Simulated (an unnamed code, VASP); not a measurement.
# TiSeS in two plane-wave programs, part 2 of 2

One calculation is typed for both programs; each brings its own data sets. How far apart do they land? The cell is taken from a series of runs on this material, whose earlier steps may have relaxed, scaled, displaced or heated it; both programs get it as it stands.

VASP 6.6.1 and the unnamed code.

So far: The starting structure; the unnamed code: zone-centre phonons, PBEsol.

## 3. VASP: zone-centre phonons, PBEsol

Level of this step: PBEsol, no spin polarisation; plane waves and PAW (Ti_sv, S, Se) (VASP).

The same cell, functional, mesh and smearing now go to VASP, with its own data sets.

Lines of VASP's logs that name or quote its potential files are left out.

Input file INCAR:

```
SYSTEM = TiSeS
PREC = Accurate
ENCUT = 500
EDIFF = 1E-08
NELM = 120
ISMEAR = 1
SIGMA = 0.2
LREAL = .FALSE.
ALGO = Normal
GGA = PS
NBANDS = 18
LASPH = .TRUE.
LORBIT = 11
LWAVE = .FALSE.
LCHARG = .FALSE.
ISIF = 2
IBRION = 8
GGA_COMPAT = .FALSE.
NELMDL = -8
KPAR = 2
```

Input file POSCAR:

```
TiSeS
1.0
    3.4781442889      0.0000000000      0.0000000000
   -1.7390721445      3.0121613122      0.0000000000
    0.0000000000      0.0000000000     30.0000000000
Ti S Se
1 1 1
Direct
    0.0000000000      0.0000000000      0.3354017732
    0.3333333333      0.6666666667      0.3790558140
    0.6666666667      0.3333333333      0.2822090794
```

Input file KPOINTS:

```
Automatic mesh
0
Gamma
15 15 1
0 0 0
```

PAW data sets: Ti_sv, S and Se (PBE family, release 64).

Run with:

```bash
mpirun -np 2 vasp_std
```

Numbers of over 12 decimals in the logs are rounded to 6 here.

Output:

```text
[banner, memory and clock lines left out]
running    2 mpi-ranks, on    1 nodes
 distrk:  each k-point on    1 cores,    2 groups
 distr:  one band on    1 cores,    1 groups

 POSCAR found type information on POSCAR TiS Se
 POSCAR found :  3 types and       3 ions
|                                                                             |
|               ----> ADVICE to this user running VASP <----                  |
|                                                                             |
|     You enforced a specific xc type in the INCAR file but a different       |
|     [... a line on the potential file left out ...]
|     I HOPE YOU KNOW WHAT YOU ARE DOING!                                     |
|                                                                             |

 LDA part: xc-table for (Slater+PW92), standard interpolation
 POSCAR, INCAR and KPOINTS ok, starting setup
 FFT: planning ... GRIDC
 FFT: planning ... GRID_SOFT
 FFT: planning ... GRID
 WAVECAR not read
 entering main loop
       N       E                     dE             d eps       ncg     rms          rms(c)
DAV:   1     0.172648184423E+03    0.17265E+03   -0.10409E+04  1188   0.969E+02
DAV:   2     0.330895929624E+01   -0.16934E+03   -0.16462E+03  1294   0.238E+02
DAV:   3    -0.225210068126E+02   -0.25830E+02   -0.25740E+02  1700   0.866E+01
DAV:   4    -0.236183505295E+02   -0.10973E+01   -0.10946E+01  1352   0.175E+01
DAV:   5    -0.237071977478E+02   -0.88847E-01   -0.88819E-01  1530   0.395E+00
DAV:   6    -0.237080335901E+02   -0.83584E-03   -0.83580E-03  1380   0.496E-01
DAV:   7    -0.237080665011E+02   -0.32911E-04   -0.32911E-04  1566   0.813E-02
DAV:   8    -0.237080667503E+02   -0.24922E-06   -0.24866E-06  1390   0.851E-03    0.136E+01
DAV:   9    -0.214658215730E+02    0.22422E+01   -0.31606E+01  1242   0.456E+01    0.105E+01
DAV:  10    -0.207229967303E+02    0.74282E+00   -0.21916E+01  1340   0.338E+01    0.587E+00
DAV:  11    -0.202986805714E+02    0.42432E+00   -0.43901E+00  1064   0.166E+01    0.241E+00
DAV:  12    -0.202351983830E+02    0.63482E-01   -0.33908E-01  1114   0.466E+00    0.794E-01
DAV:  13    -0.202303992301E+02    0.47992E-02   -0.22913E-02  1260   0.110E+00    0.437E-01
DAV:  14    -0.202301598082E+02    0.23942E-03   -0.52631E-03  1158   0.475E-01    0.314E-01
[...]
DAV:  27    -0.202291297302E+02   -0.31188E-05   -0.10532E-07  1284   0.129E-03    0.489E-04
DAV:  28    -0.202291317399E+02   -0.20097E-05   -0.60519E-08  1102   0.122E-03    0.543E-04
DAV:  29    -0.202291324643E+02   -0.72437E-06   -0.23620E-08  1032   0.102E-03    0.166E-04
DAV:  30    -0.202291327211E+02   -0.25675E-06   -0.18623E-09   868   0.267E-04    0.145E-04
DAV:  31    -0.202291328774E+02   -0.15630E-06   -0.17439E-09   836   0.351E-04    0.733E-05
DAV:  32    -0.202291328946E+02   -0.17234E-07    0.34157E-10   648   0.111E-04    0.463E-05
DAV:  33    -0.202291329132E+02   -0.18602E-07    0.36801E-10   672   0.656E-05    0.203E-05
DAV:  34    -0.202291329180E+02   -0.48421E-08    0.46430E-10   632   0.369E-05
   1 F= -.20229133E+02 E0= -.20230113E+02  d E =0.294140E-02
 Linear response reoptimize wavefunctions to high precision
DAV:   1    -0.202291329193E+02   -0.13165E-08    0.49787E-10   736   0.164E-05
DAV:   2    -0.202291329193E+02    0.10914E-10    0.50870E-10   648   0.659E-06
 Linear response DOF=           6
 Linear response progress:
  Degree of freedom:   1/  6
       N       E                     dE             d eps       ncg     rms          rms(c)
RMM:   1    -0.713723969729E+00   -0.71372E+00    0.13061E+01  4071   0.134E+02
RMM:   2    -0.686591641667E+00    0.27132E-01   -0.33517E-01  7145   0.470E+00    0.238E-01
RMM:   3    -0.683739760351E+00    0.28519E-02   -0.23950E-02  8219   0.103E+00    0.123E-01
[...]
RMM:   3    -0.791799025422E+00    0.34262E-02   -0.28088E-02  1805   0.102E+00    0.161E-01
RMM:   4    -0.792587931977E+00   -0.78891E-03   -0.18298E-02  1967   0.574E-01    0.134E-01
RMM:   5    -0.792589452720E+00   -0.15207E-05   -0.19432E-03  2017   0.285E-01    0.466E-02
RMM:   6    -0.793167561185E+00   -0.57811E-03   -0.74733E-04  2380   0.128E-01    0.222E-02
RMM:   7    -0.793619362671E+00   -0.45180E-03   -0.12801E-04  2145   0.547E-02    0.535E-03
RMM:   8    -0.793695493686E+00   -0.76131E-04   -0.51765E-05  2428   0.286E-02    0.219E-03
RMM:   9    -0.793712412039E+00   -0.16918E-04   -0.14143E-05  2466   0.135E-02    0.902E-04
RMM:  10    -0.793731110949E+00   -0.18699E-04   -0.57829E-06  2481   0.758E-03    0.475E-04
RMM:  11    -0.793742552595E+00   -0.11442E-04   -0.13741E-06  2412   0.423E-03    0.269E-04
RMM:  12    -0.793755721013E+00   -0.13168E-04    0.11126E-06  2155   0.311E-03    0.385E-04
RMM:  13    -0.793748607679E+00    0.71133E-05    0.15082E-06  2406   0.188E-03    0.137E-04
RMM:  14    -0.793747767259E+00    0.84042E-06    0.61987E-08  2360   0.129E-03    0.851E-05
RMM:  15    -0.793744646576E+00    0.31207E-05   -0.13965E-06  2246   0.101E-03    0.563E-05
RMM:  16    -0.793746235569E+00   -0.15890E-05   -0.12733E-06  2382   0.696E-04    0.237E-05
RMM:  17    -0.793746733748E+00   -0.49818E-06   -0.11817E-06  2380   0.510E-04    0.204E-05
RMM:  18    -0.793746212886E+00    0.52086E-06    0.18252E-08  2377   0.380E-04    0.232E-05
[...]
RMM:  12    -0.100953704986E+00    0.32978E-06    0.95275E-08 10880   0.490E-04    0.529E-05
RMM:  13    -0.100953639875E+00    0.65111E-07   -0.21688E-06 10763   0.293E-04    0.191E-05
RMM:  14    -0.100953659488E+00   -0.19613E-07   -0.30737E-07 10971   0.168E-04    0.107E-05
RMM:  15    -0.100953708228E+00   -0.48740E-07   -0.43455E-07 10892   0.104E-04    0.474E-06
RMM:  16    -0.100953727422E+00   -0.19194E-07    0.77241E-10 11123   0.658E-05    0.124E-06
RMM:  17    -0.100953733732E+00   -0.63100E-08   -0.13599E-07 10684   0.447E-05    0.179E-06
RMM:  18    -0.100953741732E+00   -0.79995E-08    0.23493E-08 10758   0.335E-05    0.195E-06
 first order change of Fermi-energy   0.35673E-03
 force on displaced ion       2 direction 1 :  -4.879   0.001   0.002
 Linear response progress:
  Degree of freedom:   4/  6
       N       E                     dE             d eps       ncg     rms          rms(c)
RMM:   1    -0.163403698668E+00   -0.16340E+00   -0.15099E-01  2397   0.201E+00
RMM:   2    -0.146421083542E+00    0.16983E-01   -0.12027E-02  1960   0.597E-01    0.183E-01
RMM:   3    -0.146753618145E+00   -0.33253E-03   -0.18178E-03  1827   0.320E-01    0.165E-01
RMM:   4    -0.146606661673E+00    0.14696E-03   -0.59373E-04  1848   0.220E-01    0.672E-02
RMM:   5    -0.146744281710E+00   -0.13762E-03   -0.28238E-04  2029   0.975E-02    0.333E-02
RMM:   6    -0.146778054918E+00   -0.33773E-04   -0.97708E-05  2205   0.564E-02    0.158E-02
RMM:   7    -0.146743787823E+00    0.34267E-04   -0.25073E-05  2393   0.274E-02    0.768E-03
RMM:   8    -0.146730974256E+00    0.12814E-04   -0.68325E-06  2297   0.142E-02    0.210E-03
RMM:   9    -0.146739658119E+00   -0.86839E-05   -0.42373E-06  2463   0.674E-03    0.189E-03
RMM:  10    -0.146737092416E+00    0.25657E-05    0.44078E-06  2410   0.370E-03    0.510E-04
RMM:  11    -0.146735100146E+00    0.19923E-05   -0.41586E-06  2439   0.198E-03    0.289E-04
RMM:  12    -0.146734234665E+00    0.86548E-06   -0.15549E-06  2413   0.107E-03    0.147E-04
RMM:  13    -0.146733477668E+00    0.75700E-06   -0.14855E-06  2191   0.827E-04    0.241E-04
RMM:  14    -0.146733215328E+00    0.26234E-06    0.33796E-07  2326   0.542E-04    0.399E-05
RMM:  15    -0.146732753827E+00    0.46150E-06    0.59691E-07  2403   0.309E-04    0.257E-05
RMM:  16    -0.146732696412E+00    0.57414E-07    0.60565E-08  2452   0.197E-04    0.326E-05
RMM:  17    -0.146732654525E+00    0.41887E-07    0.16956E-07  2445   0.121E-04    0.236E-05
RMM:  18    -0.146732638622E+00    0.15903E-07    0.19450E-08  2399   0.910E-05    0.545E-06
RMM:  19    -0.146732644282E+00   -0.56598E-08    0.12987E-08  2369   0.638E-05    0.292E-06
 first order change of Fermi-energy  -0.12057E+01
 force on displaced ion       2 direction 3 :   0.000  -0.000  -8.793
 Linear response progress:
  Degree of freedom:   5/  6
       N       E                     dE             d eps       ncg     rms          rms(c)
RMM:   1    -0.800596346882E-01   -0.80060E-01   -0.19255E-02 10016   0.137E+00
RMM:   2    -0.745191413998E-01    0.55405E-02   -0.51177E-03  7853   0.371E-01    0.718E-02
RMM:   3    -0.748547246139E-01   -0.33558E-03   -0.13576E-03  9314   0.135E-01    0.426E-02
RMM:   4    -0.752552736523E-01   -0.40055E-03   -0.29450E-04  9176   0.775E-02    0.786E-03
RMM:   5    -0.752362352695E-01    0.19038E-04   -0.89081E-05 10043   0.345E-02    0.492E-03
RMM:   6    -0.752370645544E-01   -0.82928E-06   -0.15968E-05  9966   0.154E-02    0.249E-03
RMM:   7    -0.752405595226E-01   -0.34950E-05   -0.13632E-06  9654   0.836E-03    0.217E-03
RMM:   8    -0.752429024743E-01   -0.23430E-05   -0.12316E-06  9566   0.467E-03    0.727E-04
RMM:   9    -0.752446591176E-01   -0.17566E-05    0.18549E-06 10722   0.242E-03    0.224E-04
RMM:  10    -0.752451861376E-01   -0.52702E-06    0.71262E-07 10886   0.113E-03    0.102E-04
RMM:  11    -0.752454940151E-01   -0.30788E-06    0.51000E-07 10969   0.601E-04    0.301E-05
RMM:  12    -0.752454633932E-01    0.30622E-07    0.12356E-07 10991   0.324E-04    0.201E-05
RMM:  13    -0.752454814852E-01   -0.18092E-07    0.13224E-08 10882   0.187E-04    0.663E-06
RMM:  14    -0.752454695378E-01    0.11947E-07    0.95073E-09 10968   0.107E-04    0.559E-06
RMM:  15    -0.752454860054E-01   -0.16468E-07   -0.31076E-09 10971   0.665E-05    0.319E-06
RMM:  16    -0.752454921277E-01   -0.61224E-08    0.29522E-09 11095   0.425E-05    0.214E-06
 first order change of Fermi-energy   0.42577E-03
 force on displaced ion       3 direction 1 :  -2.990  -0.000  -0.002
 Linear response progress:
  Degree of freedom:   6/  6
       N       E                     dE             d eps       ncg     rms          rms(c)
RMM:   1    -0.130128520653E+00   -0.13013E+00   -0.30893E-03  2371   0.152E+00
RMM:   2    -0.123578147628E+00    0.65504E-02   -0.49737E-03  1945   0.372E-01    0.110E-01
RMM:   3    -0.123777323966E+00   -0.19918E-03   -0.90999E-04  2034   0.153E-01    0.855E-02
RMM:   4    -0.123910662160E+00   -0.13334E-03   -0.40436E-04  2062   0.137E-01    0.586E-02
RMM:   5    -0.123980194175E+00   -0.69532E-04   -0.13053E-04  2021   0.696E-02    0.152E-02
RMM:   6    -0.123959854472E+00    0.20340E-04   -0.47989E-05  2373   0.359E-02    0.738E-03
RMM:   7    -0.123957734540E+00    0.21199E-05   -0.11682E-05  2457   0.172E-02    0.447E-03
RMM:   8    -0.123956567589E+00    0.11670E-05   -0.86140E-06  2426   0.814E-03    0.257E-03
RMM:   9    -0.123960644903E+00   -0.40773E-05   -0.10980E-05  2386   0.491E-03    0.893E-04
RMM:  10    -0.123961392322E+00   -0.74742E-06    0.11289E-06  2370   0.248E-03    0.197E-04
RMM:  11    -0.123961361755E+00    0.30567E-07    0.19231E-07  2486   0.127E-03    0.864E-05
RMM:  12    -0.123961246749E+00    0.11501E-06   -0.13708E-06  2432   0.631E-04    0.414E-05
RMM:  13    -0.123961404864E+00   -0.15812E-06   -0.10880E-06  2484   0.338E-04    0.342E-05
RMM:  14    -0.123961690874E+00   -0.28601E-06   -0.30539E-07  2204   0.263E-04    0.528E-05
RMM:  15    -0.123961749766E+00   -0.58892E-07   -0.31318E-07  2486   0.140E-04    0.198E-05
RMM:  16    -0.123961841503E+00   -0.91737E-07   -0.81022E-09  2297   0.102E-04    0.316E-05
RMM:  17    -0.123961899687E+00   -0.58184E-07   -0.10669E-07  2303   0.823E-05    0.107E-05
RMM:  18    -0.123961901860E+00   -0.21729E-08   -0.13679E-07  2486   0.498E-05    0.320E-06
RMM:  19    -0.123961909735E+00   -0.78746E-08   -0.36281E-09  2288   0.383E-05    0.151E-06
 first order change of Fermi-energy  -0.32624E+00
 force on displaced ion       3 direction 3 :  -0.000   0.000  -9.092
 Linear response finished
```

Hardware: 2 MPI ranks of AMD EPYC 7R43 (Zen 3), shared host.

From OUTCAR (step 3):

```text
ion  position               nearest neighbor table
   1  0.000  0.000  0.335-   2 2.40   2 2.40   2 2.40   3 2.56   3 2.56   3 2.56
   2  0.333  0.667  0.379-   1 2.40   1 2.40   1 2.40
   3  0.667  0.333  0.282-   1 2.56   1 2.56   1 2.56

  LATTYP: Found a hexagonal cell.
 ALAT       =     3.4781442889
 C/A-ratio  =     8.6252890933

 Subroutine GETGRP returns: Found  6 space group operations
 (whereof  6 operations were pure point group operations)

The static configuration has the point symmetry C_3v.

 Found     27 irreducible k-points:

   k-points           NKPTS =     27   k-points in BZ     NKDIM =     27   number of bands    NBANDS=     18

   dimension x,y,z NGX =    28 NGY =   28 NGZ =  224
   dimension x,y,z NGXF=    56 NGYF=   56 NGZF=  448

   ENCUT  =  500.0 eV  36.75 Ry    6.06 a.u.   6.34  6.34 54.70*2*pi/ulx,y,z

   NELECT =      24.0000    total number of electrons

 k-points in reciprocal lattice and weights: Automatic mesh
   0.00000000  0.00000000  0.00000000       0.004
   0.06666667 -0.00000000  0.00000000       0.027
   0.13333333  0.00000000  0.00000000       0.027
   0.20000000  0.00000000  0.00000000       0.027
   0.26666667  0.00000000  0.00000000       0.027
   0.33333333  0.00000000  0.00000000       0.027
   0.40000000 -0.00000000  0.00000000       0.027
   0.46666667 -0.00000000  0.00000000       0.027
   0.06666667  0.06666667  0.00000000       0.027
[...]
0.33333333  0.26666667  0.00000000       0.053
   0.33333333  0.33333333  0.00000000       0.009

 average (electrostatic) potential at core
       1 -84.9400       2 -94.7872       3 -61.1249

  Total       -0.9901030     -0.9901030      0.0444914      0.0000000      0.0000000      0.0000000
  in kB       -5.0471228     -5.0471228      0.2267981      0.0000000      0.0000000      0.0000000
  external PRESSURE =      -3.2891492 kB  Pullay stress =       0.0000000 kB

  energy-cutoff  :      500.00
  volume of cell :      314.30
      direct lattice vectors                 reciprocal lattice vectors
     3.478144289  0.000000000  0.000000000     0.287509636  0.165993766  0.000000000
    -1.739072144  3.012161312  0.000000000     0.000000000  0.331987532  0.000000000
     0.000000000  0.000000000 30.000000000     0.000000000  0.000000000  0.033333333

 POSITION                                       TOTAL-FORCE (eV/Angst)
 -----------------------------------------------------------------------------------
      0.00000      0.00000     10.06205         0.000000      0.000000      0.006124
     -0.00000      2.00811     11.37167         0.000000     -0.000000      0.018897
      1.73907      1.00405      8.46627        -0.000000      0.000000     -0.025021
 -----------------------------------------------------------------------------------
    total drift:                               -0.000000     -0.000000      0.000556

 Eigenvectors and eigenvalues of the dynamical matrix
 ----------------------------------------------------

   1 f  =   10.593364 THz    66.560067 2PiTHz  353.356578 cm-1    43.810612 meV
             X         Y         Z           dx          dy          dz
      0.000000  0.000000 10.062053     0.000000    0.000000    0.743554
     -0.000000  2.008108 11.371674     0.000000    0.000000   -0.647817
      1.739072  1.004054  8.466272    -0.000000   -0.000000   -0.165713

   2 f  =    7.257417 THz    45.599696 2PiTHz  242.081373 cm-1    30.014251 meV
             X         Y         Z           dx          dy          dz
      0.000000  0.000000 10.062053    -0.000000    0.000000   -0.382090
     -0.000000  2.008108 11.371674     0.000000   -0.000000   -0.615001
      1.739072  1.004054  8.466272    -0.000000    0.000000    0.689769

   3 f  =    6.968532 THz    43.784579 2PiTHz  232.445211 cm-1    28.819520 meV
             X         Y         Z           dx          dy          dz
      0.000000  0.000000 10.062053     0.369492   -0.274063    0.000000
     -0.000000  2.008108 11.371674    -0.695603    0.515949    0.000000
      1.739072  1.004054  8.466272     0.157182   -0.116586   -0.000000

   4 f  =    6.968532 THz    43.784579 2PiTHz  232.445211 cm-1    28.819520 meV
             X         Y         Z           dx          dy          dz
      0.000000  0.000000 10.062053     0.274063    0.369492   -0.000000
     -0.000000  2.008108 11.371674    -0.515949   -0.695603   -0.000000
      1.739072  1.004054  8.466272     0.116586    0.157182   -0.000000

   5 f  =    3.998047 THz    25.120470 2PiTHz  133.360491 cm-1    16.534586 meV
             X         Y         Z           dx          dy          dz
      0.000000  0.000000 10.062053    -0.562141    0.416962    0.000000
     -0.000000  2.008108 11.371674    -0.175163    0.129925    0.000000
      1.739072  1.004054  8.466272     0.546263   -0.405184    0.000000

   6 f  =    3.998047 THz    25.120470 2PiTHz  133.360491 cm-1    16.534586 meV
             X         Y         Z           dx          dy          dz
      0.000000  0.000000 10.062053     0.416962    0.562141    0.000000
     -0.000000  2.008108 11.371674     0.129925    0.175163    0.000000
      1.739072  1.004054  8.466272    -0.405184   -0.546263    0.000000

   7 f/i=    0.003844 THz     0.024154 2PiTHz    0.128230 cm-1     0.015898 meV
             X         Y         Z           dx          dy          dz
      0.000000  0.000000 10.062053    -0.000000    0.000000   -0.548758
     -0.000000  2.008108 11.371674    -0.000000    0.000000   -0.449563
      1.739072  1.004054  8.466272    -0.000000    0.000000   -0.704811

   8 f/i=    0.014745 THz     0.092647 2PiTHz    0.491850 cm-1     0.060982 meV
             X         Y         Z           dx          dy          dz
      0.000000  0.000000 10.062053    -0.456665   -0.299938   -0.000000
     -0.000000  2.008108 11.371674    -0.376006   -0.246961   -0.000000
      1.739072  1.004054  8.466272    -0.590508   -0.387846   -0.000000

   9 f/i=    0.014745 THz     0.092647 2PiTHz    0.491850 cm-1     0.060982 meV
             X         Y         Z           dx          dy          dz
      0.000000  0.000000 10.062053    -0.299938    0.456665    0.000000
     -0.000000  2.008108 11.371674    -0.246961    0.376006    0.000000
      1.739072  1.004054  8.466272    -0.387846    0.590508    0.000000

 ELASTIC MODULI CONTR FROM IONIC RELAXATION (kBar)
 Direction    XX          YY          ZZ          XY          YZ          ZX
 --------------------------------------------------------------------------------
 XX         -81.0855    -57.1194   -126.1476      0.0000     37.6970     -0.0000
 YY         -57.1194    -81.0855   -126.1476      0.0000    -37.6970      0.0000
 ZZ        -126.1476   -126.1476   -239.0429      0.0000     -0.0000      0.0000
 XY           0.0000      0.0000      0.0000    -11.9831      0.0000     34.3654
 YZ          37.6970    -37.6970     -0.0000      0.0000   -135.6418      0.0000
 ZX          -0.0000      0.0000      0.0000     34.3654      0.0000   -107.7181
 --------------------------------------------------------------------------------
```

This run has no spin polarisation, so a moment on Ti, if there is one, isn't seen. Energies printed during the response cycles are not total energies of the cell. The PAW data sets were made with PBE, which is usual practice but a small mismatch for other functionals.

## 4. Side by side

Known differences besides the potentials themselves: the unnamed code cuts the interaction across the vacuum, VASP repeats the sheet without a dipole correction; the data sets hold 34 valence electrons in the unnamed code (on its PAW soft_1 files) and 24 in VASP; the cutoff is 420 eV in the unnamed code and 500 eV in VASP; the unnamed code makes its cores anew for this functional, VASP keeps those of its PBE data sets. Total energies have different zeros and are not compared.

Compared:

| quantity | unnamed code | VASP | difference |
| --- | --- | --- | --- |
| optical mode 1 to 2 (cm⁻¹) | 132.1 | 133.4 | -0.98 % |
| optical mode 3 to 4 (cm⁻¹) | 232.0 | 232.4 | -0.21 % |
| optical mode 5 (cm⁻¹) | 241.8 | 242.1 | -0.11 % |
| optical mode 6 (cm⁻¹) | 353.0 | 353.4 | -0.09 % |

Modes are paired by rising frequency, not by their patterns, so a pair may set unlike modes beside each other; they are those without the splitting of longitudinal modes. Where the cell holds vacuum, a pressure given here is an average over it and none of the material.

## 5. Summary of results

```json
{"r.m.s. difference of the optical zone-centre modes, each program's sorted by frequency (zone-centre phonons, PBEsol)": "0.83 cm⁻¹", "difference in optical mode 1 to 2 (zone-centre phonons, PBEsol)": "-1.0 %"}
```

**Reading.** The r.m.s. difference of the optical zone-centre modes, each program's sorted by frequency is 0.83 cm⁻¹ (zone-centre phonons, PBEsol). The data sets hold unlike numbers of valence electrons (34 in the unnamed code and 24 in VASP), so part of the differences may come from the potentials. Among the rows given in per cent, the largest difference of the zone-centre phonons, PBEsol pair is in optical mode 1 to 2, -1.0 %. Such differences can come from data sets, numerical settings and the points named under the comparisons, not from the functional's error against experiment.

[Lines on the potential files, build, host, timing and source positions are cut from VASP's logs without a mark.]

[Logs are printed without paths, hosts, clocks, repeated set-up lines and the standing remarks that a program may print on its own settings, such as how far it seeks lower states.]

[Hosts, paths, dates, database ids (printed as entryN), source tags and the programs' standing remarks are cut or masked in the printed files.]

[VASP runs that did not converge can be left out without a line of their own.]
